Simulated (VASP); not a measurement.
Here is the system:

```yaml
crystal:
  lattice:
    - [3.58527, 0.00000, 0.00000]
    - [-1.79264, 3.10494, 0.00000]
    - [0.00000, 0.00000, 9.45240]
  atoms:
    - { symbol: Hf, position: [0.33333, 0.66667, 0.03921] }
    - { symbol: Hf, position: [0.66667, 0.33333, 0.53921] }
    - { symbol: Te, position: [0.33333, 0.66667, 0.33579] }
    - { symbol: Te, position: [0.66667, 0.33333, 0.83579] }
```

These are PBEsol GGA, VASP's PBE PAW potentials (set 64) (plane waves; VASP) values and carry that method's errors. Run with 400 eV cut-off, 11×11×4 Γ-centred mesh, tetrahedra with Blöchl corrections, potentials Hf_pv Te.

The cores are frozen, which limits the accuracy of field gradients.

### Question
Give the principal components of the electric field gradient (V/Å²) and the asymmetry η at each nucleus.

### Answer

| atom | Vxx | Vyy | Vzz | η |
|---|---|---|---|---|
| Hf1 | 79.9 | 79.9 | -159.8 | 0.00 |
| Hf2 | 79.9 | 79.9 | -159.8 | 0.00 |
| Te3 | -6.2 | -6.2 | 12.4 | 0.00 |
| Te4 | -6.2 | -6.2 | 12.4 | 0.00 |

The structure was generated: HfTe was put into the wurtzite type (P6_3mc), which need not be its known phase. It was relaxed first, which changed the volume by -44 %.
